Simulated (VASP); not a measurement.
```
CELL_PARAMETERS angstrom
      1.35960    -2.35489     0.00000
      1.35960     2.35489     0.00000
      0.00000     0.00000     4.28559
ATOMIC_POSITIONS crystal
  Ru 0.33333 0.66667 0.25000
  Ru 0.66667 0.33333 0.75000
```

Method: PBE GGA, VASP's PBE PAW potentials (set 64) (plane waves; VASP). Run with 480 eV cut-off, 14×14×8 Γ-centred mesh, first-order Methfessel-Paxton smearing of 0.10 eV, potentials Ru_pv.

Each row applies one change to this cell, which was relaxed at other settings and keeps the small stress of the first row; at a fixed cut-off the stress holds a Pulay part, so it need not integrate to ΔE exactly. Stress is in GPa, positive when the cell is compressed.

```json
[
 {"change": "none", "ΔE (meV/atom)": "0.0", "σxx": "1.02", "σyy": "1.02", "σzz": "1.04", "largest shear component, with its sign (GPa)": "0.00", "largest force (eV/Å)": "0.000"},
 {"change": "uniaxial strain of +3.0 % along y", "ΔE (meV/atom)": "17.3", "σxx": "-4.02", "σyy": "-14.18", "σzz": "-3.64", "largest shear component, with its sign (GPa)": "0.00", "largest force (eV/Å)": "0.097"},
 {"change": "isotropic strain of -1.5 %", "ΔE (meV/atom)": "33.4", "σxx": "16.77", "σyy": "16.77", "σzz": "17.87", "largest shear component, with its sign (GPa)": "0.00", "largest force (eV/Å)": "0.000"},
 {"change": "atom 2 (Ru) moved by -0.150 Å along z", "ΔE (meV/atom)": "72.3", "σxx": "2.77", "σyy": "2.77", "σzz": "10.00", "largest shear component, with its sign (GPa)": "0.00", "largest force (eV/Å)": "2.002"},
 {"change": "biaxial strain of -3.0 % in the xz plane", "ΔE (meV/atom)": "72.6", "σxx": "27.98", "σyy": "13.62", "σzz": "30.84", "largest shear component, with its sign (GPa)": "0.00", "largest force (eV/Å)": "0.163"},
 {"change": "biaxial strain of +2.0 % in the xy plane", "ΔE (meV/atom)": "20.5", "σxx": "-12.44", "σyy": "-12.44", "σzz": "-5.19", "largest shear component, with its sign (GPa)": "0.00", "largest force (eV/Å)": "0.000"},
 {"change": "atom 2 (Ru) moved by -0.050 Å along y", "ΔE (meV/atom)": "3.3", "σxx": "2.15", "σyy": "0.06", "σzz": "1.16", "largest shear component, with its sign (GPa)": "0.00", "largest force (eV/Å)": "0.281"},
 {"change": "biaxial strain of +3.0 % in the xy plane", "ΔE (meV/atom)": "47.1", "σxx": "-17.95", "σyy": "-17.95", "σzz": "-7.92", "largest shear component, with its sign (GPa)": "0.00", "largest force (eV/Å)": "0.000"}
]
```

Failed runs are left out, and for metals the shear rows, which the mesh's noise covers.

The compound is Ru in the hcp structure.
